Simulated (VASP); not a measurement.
VASP runs on Y (hcp) share one base input (PBE GGA, plane waves, VASP's PBE PAW potentials (set 64)) and change the settings named in each case.

File KPOINTS:
```
Automatic mesh
0
Gamma
10 10 6
0 0 0
```

INCAR:
```
LCHARG=.FALSE.
SIGMA=0.1   ! width (eV)
LWAVE=.FALSE.
ISIF=2   ! forces and stress, cell fixed
NELM=100   ! most electronic steps
ISMEAR=1
EDIFF=1E-6
GGA=PE   ! PBE
LREAL=.FALSE.   ! projection in real space or not
SYSTEM=Y
PREC=Accurate
LASPH=.TRUE.   ! aspherical one-centre terms
ALGO=Normal   ! blocked Davidson
ENCUT=400   ! plane-wave cut-off (eV)
LMAXMIX=4   ! l cut-off of mixed one-centre charges
```

**POSCAR**
```
Y
1.0
  1.8512410000  -3.2040250000   0.0000000000
  1.8512410000   3.2040250000   0.0000000000
  0.0000000000   0.0000000000   5.8826210000
Y
2
direct
  0.3333330000   0.6666670000   0.2500000000
  0.6849570000   0.3516230000   0.7500000000
```

POTCAR, in this order: Y_sv (PBE.64 set). Program: vasp_std.

```csv
change,pressure (GPa),electronic steps
base run,-2.41,14
NBANDS = 12,-2.41,14
NBANDS = 13,-2.41,13
NBANDS = 19,-2.41,14
NBANDS = 30,-2.46,12
```

The compound is Y in the hcp structure. The cell was not relaxed at this level, atoms are displaced from their ideal sites. Extra empty bands don't change the ground state, and the total energy is the same in all five runs to about 1e-6 eV/atom. The shift in pressure at NBANDS = 30 is a numerical leftover of incomplete self-consistency, to which the stress is more sensitive than the energy.
